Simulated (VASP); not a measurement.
Method: PBEsol GGA, VASP's PBE PAW potentials (set 64) (plane waves; VASP 6.6.1).

VASP ran on this input.

File POSCAR:
```
GaP
1.0
  3.7312515145   0.0000000000   0.0000000000
  0.0000000000   3.7312515145   0.0000000000
  0.0000000000   0.0000000000   5.5717310171
Ga P
2 2
Cartesian
  0.0000000000   0.0000000000   0.0000000000
  1.8656257572   1.8656257572   2.7858655086
  1.8656257572   0.0000000000   1.3929327543
  0.0000000000   1.8656257572   4.1787982628
```

INCAR:
```
NELM=100   ! most electronic steps
ISIF=3   ! ions, shape and volume
NSW=30
LWAVE=F
EDIFFG=-0.01   ! ionic stop
IBRION=2
ISMEAR=0
LATTICE_CONSTRAINTS=.FALSE. .FALSE. .TRUE.
LASPH=T   ! aspherical one-centre terms
LMAXMIX=4
ALGO=Normal
LCHARG=F
SIGMA=0.05   ! width (eV)
ENCUT=500   ! plane-wave cut-off (eV)
PREC=Accurate
LREAL=F   ! projection in real space or not
SYSTEM=GaP
GGA=PS   ! PBEsol
EDIFF=1E-6   ! SCF stop (eV)
```

File KPOINTS:
```
Automatic mesh
0
Gamma
6 6 4
0 0 0
```

POTCAR, in this order: Ga_d P (PBE.64 set). Program: vasp_std.

Output of the run:

OSZICAR:
```
       N       E                     dE             d eps       ncg     rms          rms(c)
DAV:   1     0.225112348097E+03    0.22511E+03   -0.17585E+04  1344   0.239E+03
DAV:   2     0.374387774491E+01   -0.22137E+03   -0.21746E+03  1434   0.463E+02
DAV:   3    -0.196466119037E+02   -0.23390E+02   -0.23128E+02  1548   0.125E+02
DAV:   4    -0.203590589391E+02   -0.71245E+00   -0.71148E+00  1724   0.234E+01
DAV:   5    -0.203748931625E+02   -0.15834E-01   -0.15831E-01  1570   0.308E+00    0.617E+00
DAV:   6    -0.198528778643E+02    0.52202E+00   -0.10181E+00  1916   0.174E+01    0.374E+00
DAV:   7    -0.197698097171E+02    0.83068E-01   -0.43287E-01  1532   0.430E+00    0.138E+00
DAV:   8    -0.197659563494E+02    0.38534E-02   -0.75663E-02  1652   0.410E+00    0.283E-01
DAV:   9    -0.197656065926E+02    0.34976E-03   -0.97323E-03  1644   0.203E+00    0.805E-02
DAV:  10    -0.197656047308E+02    0.18618E-05   -0.11271E-03  1686   0.400E-01    0.370E-02
DAV:  11    -0.197656623230E+02   -0.57592E-04   -0.26903E-04  1802   0.177E-01    0.262E-02
DAV:  12    -0.197656561897E+02    0.61333E-05   -0.46653E-05  1546   0.692E-02    0.221E-02
DAV:  13    -0.197656557780E+02    0.41171E-06   -0.16250E-06  1172   0.149E-02
   1 F= -.19765656E+02 E0= -.19765656E+02  d E =-.197657E+02
```

### OUTCAR
```
------------------------ aborting loop because EDIFF is reached ----------------------------------------
  FORCE on cell =-STRESS in cart. coord.  units (eV):
  Direction    XX          YY          ZZ          XY          YZ          ZX
  --------------------------------------------------------------------------------------
  Total        2.2750410      2.2750410     -0.0092462      0.0000000      0.0000000      0.0000000
  in kB       46.9894787     46.9894787     -0.1909735      0.0000000      0.0000000      0.0000000
  external PRESSURE =      31.2626613 kB  Pullay stress =       0.0000000 kB
  volume of cell :       77.57
      direct lattice vectors                 reciprocal lattice vectors
     3.731251514  0.000000000  0.000000000     0.268006591  0.000000000  0.000000000
     0.000000000  3.731251514  0.000000000     0.000000000  0.268006591  0.000000000
     0.000000000  0.000000000  5.571731017     0.000000000  0.000000000  0.179477437
  FREE ENERGIE OF THE ION-ELECTRON SYSTEM (eV)
  ---------------------------------------------------
  free  energy   TOTEN  =       -19.7656557780 eV

  energy  without entropy=      -19.7656557780  energy(sigma->0) =      -19.76565578

 reached required accuracy - stopping structural energy minimisation
```
(Selected blocks of OUTCAR.)

The compound is GaP in the zinc blende structure. This cell is a film held at an in-plane strain of -3 % and -3 %.
